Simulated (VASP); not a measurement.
# ZnAg (ZnAg in the L11 ordering) (R-3m) in VASP: vibrations by perturbation theory with PBE

Aim: the vibrations by perturbation theory of ZnAg (ZnAg in the L11 ordering) with PBE.

Everything below comes from runs of VASP 6.6.1. Logs are shortened: lines on timing, memory, paths and dates and some standing lists are left out, and cuts for length are marked.

### 1 The cell of the first run

It takes space group R-3m (No. 166, trigonal). Conventional cell: a = 2.895 Å, b = 2.895 Å, c = 13.549 Å, α = 90.00°, β = 90.00°, γ = 120.00°. Within 3.7 Å of Ag (site symmetry -3m) lie 6 Zn at 2.81 Å and 6 Ag at 2.89 Å. Within 3.7 Å of Zn (site symmetry -3m) lie 6 Ag at 2.81 Å and 6 Zn at 2.89 Å.

### 2 Vibrations by perturbation theory, PBE

INCAR reads:

```
SYSTEM = ZnAg
PREC = Accurate
ENCUT = 520
EDIFF = 1E-8
ISMEAR = 1
SIGMA = 0.2
LREAL = .FALSE.
LASPH = .TRUE.
NELM = 60
ALGO = Fast
ISIF = 2
LWAVE = .FALSE.
LCHARG = .TRUE.
GGA = PE
NBANDS = 18
IBRION = 8
NSW = 1
```

KPOINTS reads:

```
regular mesh
0
G
  6 6 6
  0 0 0
```

POSCAR reads:

```
ZnAg
1.0
    3.9719562812      1.9252273110      1.9252273110
    1.9252273110      3.9719562812      1.9252273110
    1.9252273110      1.9252273110      3.9719562812
Ag Zn
1 1
Direct
    0.0000000000      0.0000000000      0.0000000000
    0.5000000000      0.5000000000      0.5000000000
```

Potentials or basis: VASP PAW PBE potentials, release 64 (Ag, Zn).

Command:

```sh
cat potpaw_PBE.64/Ag/POTCAR potpaw_PBE.64/Zn/POTCAR > POTCAR
mpirun -np 1 vasp_std > vasp.out
```

OUTCAR:

```text
SYSTEM = ZnAg
   PREC = Accurate
   ENCUT = 520
   EDIFF = 1E-8
   ISMEAR = 1
   LREAL = .FALSE.
   LASPH = .TRUE.
   NELM = 60
   ISIF = 2
   GGA = PE
   IBRION = 8
   NSW = 1

 ion  position               nearest neighbor table
   1  0.000  0.000  0.000-   2 2.81   2 2.81   2 2.81   2 2.81   2 2.81   2 2.81
   2  0.500  0.500  0.500-   1 2.81   1 2.81   1 2.81   1 2.81   1 2.81   1 2.81

  LATTYP: Found a trigonal (rhomboedric) cell.
 ALAT       =     4.8155412051
 COS(alpha) =     0.8193531193

  Lattice vectors:

 A1 = (   3.9719562812,   1.9252273110,   1.9252273110)
 A2 = (   1.9252273110,   3.9719562812,   1.9252273110)
 A3 = (   1.9252273110,   1.9252273110,   3.9719562812)

Analysis of symmetry for initial positions (statically):
=====================================================================
 Subroutine PRICEL returns:
 Original cell was already a primitive cell.

 Routine SETGRP: Setting up the symmetry group for a
 trigonal (rhombohedral) supercell.

 Subroutine GETGRP returns: Found 12 space group operations
 (whereof 12 operations were pure point group operations)
 out of a pool of 12 trial point group operations.

The static configuration has the point symmetry D_3d.

Analysis of symmetry for dynamics (positions and initial velocities):
=====================================================================
 Subroutine PRICEL returns:
 Original cell was already a primitive cell.

 Routine SETGRP: Setting up the symmetry group for a
 trigonal (rhombohedral) supercell.

 Subroutine GETGRP returns: Found 12 space group operations
 (whereof 12 operations were pure point group operations)
 out of a pool of 12 trial point group operations.

The dynamic configuration has the point symmetry D_3d.

 Subroutine INISYM returns: Found 12 space group operations
 (whereof 12 operations are pure point group operations),
 and found     1 'primitive' translations

----------------------------------------------------------------------------------------
[... 666 lines left out ...]

 VOLUME and BASIS-vectors are now :
 -----------------------------------------------------------------------------
  energy-cutoff  :      520.00
  volume of cell :       32.77
      direct lattice vectors                 reciprocal lattice vectors
     3.971956281  1.925227311  1.925227311     0.368335592 -0.120248883 -0.120248883
     1.925227311  3.971956281  1.925227311    -0.120248883  0.368335592 -0.120248883
     1.925227311  1.925227311  3.971956281    -0.120248883 -0.120248883  0.368335592

 POSITION                                       TOTAL-FORCE (eV/Angst)
 -----------------------------------------------------------------------------------
      0.00000      0.00000      0.00000        -0.000000     -0.000000     -0.000000
      3.91121      3.91121      3.91121         0.000000      0.000000      0.000000
 -----------------------------------------------------------------------------------
    total drift:                                0.000000      0.000000      0.000000

  FREE ENERGIE OF THE ION-ELECTRON SYSTEM (eV)
  ---------------------------------------------------
  free  energy   TOTEN  =        -3.9162647268 eV

  energy  without entropy=       -3.9173758107  energy(sigma->0) =       -3.91663509

[... ionic steps 2 to 3 ...]

--------------------------------------- Ionic step        4  -------------------------------------------

------------------------ aborting loop because EDIFF is reached ----------------------------------------

[... ionic steps 5 to 6 ...]

--------------------------------------- Ionic step        7  -------------------------------------------

 Free energy of the ion-electron system (eV)
  ---------------------------------------------------
  ---------------------------------------------------
  free energy    TOTEN  =        -0.20713871 eV

  energy without entropy =       -0.20713871

------------------------ aborting loop because EDIFF is reached ----------------------------------------

 INTERNAL STRAIN TENSOR  FOR ION    2  DIRECTION 1   (eV/Angst):
 -----------------------------------------------------------------------------
     0.00510 -0.00407 -0.00407
    -0.00403 -0.00343  0.00274
    -0.00403  0.00274 -0.00343

 INTERNAL STRAIN TENSOR FOR ION    2 for displacements in x,y,z  (eV/Angst):
          X           Y           Z          XY          YZ          ZX
  --------------------------------------------------------------------------------
  x     0.00000     0.00000     0.00000     0.00000     0.00000     0.00000
  y     0.00000     0.00000     0.00000     0.00000     0.00000     0.00000
  z     0.00000     0.00000     0.00000     0.00000     0.00000     0.00000

 SECOND DERIVATIVES (NOT SYMMETRIZED)
 ------------------------------------
               1X          1Y          1Z          2X          2Y          2Z
  1X    -2.279301   -1.242464   -1.242464    2.279301    1.242464    1.242464
  1Y    -1.242464   -2.279301   -1.242464    1.242464    2.279301    1.242464
  1Z    -1.242464   -1.242464   -2.279301    1.242464    1.242464    2.279301
  2X     2.293259    1.260070    1.260070   -2.293259   -1.260070   -1.260070
  2Y     1.260070    2.293259    1.260070   -1.260070   -2.293259   -1.260070
  2Z     1.260070    1.260070    2.293259   -1.260070   -1.260070   -2.293259

 Eigenvectors and eigenvalues of the dynamical matrix
 ----------------------------------------------------

   1 f  =    5.365174 THz    33.710385 2PiTHz  178.962956 cm-1    22.188569 meV
             X         Y         Z           dx          dy          dz
      0.000000  0.000000  0.000000     0.353556    0.353556    0.353556
      3.911205  3.911205  3.911205    -0.456433   -0.456433   -0.456433
[... 21 lines left out ...]
   6 f/i=    0.013335 THz     0.083786 2PiTHz    0.444805 cm-1     0.055149 meV
             X         Y         Z           dx          dy          dz
      0.000000  0.000000  0.000000    -0.456433   -0.456433   -0.456433
      3.911205  3.911205  3.911205    -0.353556   -0.353556   -0.353556

--------------------------------------------------------------------------------------------------------

 ELASTIC MODULI CONTR FROM IONIC RELAXATION (kBar)
 Direction    XX          YY          ZZ          XY          YZ          ZX
 --------------------------------------------------------------------------------
 XX           0.0000      0.0000      0.0000      0.0000      0.0000      0.0000
 YY           0.0000      0.0000      0.0000      0.0000      0.0000      0.0000
 ZZ           0.0000      0.0000      0.0000      0.0000      0.0000      0.0000
 XY           0.0000      0.0000      0.0000      0.0000      0.0000      0.0000
 YZ           0.0000      0.0000      0.0000      0.0000      0.0000      0.0000
 ZX           0.0000      0.0000      0.0000      0.0000      0.0000      0.0000
 --------------------------------------------------------------------------------
```

OSZICAR:

```text
N       E                     dE             d eps       ncg     rms          rms(c)
DAV:   1     0.123000356586E+03    0.12300E+03   -0.11313E+04  1216   0.164E+03
DAV:   2     0.243979553521E+00   -0.12276E+03   -0.11715E+03  1154   0.304E+02
DAV:   3    -0.426478770691E+01   -0.45088E+01   -0.44774E+01  1332   0.650E+01
[... 44 lines left out ...]
RMM:   6    -0.207138137919E+00    0.70597E-05   -0.37759E-08  4503   0.123E-03    0.249E-04
RMM:   7    -0.207138940867E+00   -0.80295E-06   -0.15400E-08  4526   0.614E-04    0.496E-05
RMM:   8    -0.207138723562E+00    0.21731E-06   -0.96042E-09  4510   0.291E-04    0.152E-05
RMM:   9    -0.207138703603E+00    0.19959E-07   -0.96159E-09  4573   0.216E-04    0.740E-06
RMM:  10    -0.207138706124E+00   -0.25216E-08   -0.96439E-09  4530   0.198E-04    0.629E-06
 Linear response finished
```

stdout:

```text
POSCAR found type information on POSCAR AgZn
 POSCAR found :  2 types and       2 ions
 scaLAPACK will be used
 LDA part: xc-table for (Slater+PW92), standard interpolation
 POSCAR, INCAR and KPOINTS ok, starting setup
 FFT: planning ... GRIDC
 FFT: planning ... GRID_SOFT
 FFT: planning ... GRID
 WAVECAR not read
 entering main loop
 Linear response reoptimize wavefunctions to high precision
 Linear response DOF=           2
 Linear response progress:
 first order change of Fermi-energy  -0.12052E-03
 force on displaced ion       1 direction 1 :  -2.279  -1.242  -1.242
 Linear response progress:
 first order change of Fermi-energy   0.71805E-05
 force on displaced ion       2 direction 1 :  -2.293  -1.260  -1.260
 Linear response finished
```

Run time: 3 min. Hardware: 1 thread of AMD EPYC 9R45 (Zen 5), shared host; peak memory 0.28 GiB.

Results:

```yaml
Highest_phonon_frequency_at_Γ_LO-TO_splitting_left_out: 179 cm⁻¹
```

Phonon frequencies in cm⁻¹ (negative: imaginary):
```
              q point      frequencies
(0.000, 0.000, 0.000)  0 0 0 83 83 179
```

Caveat: the k points lie up to 0.42 Å⁻¹ apart.
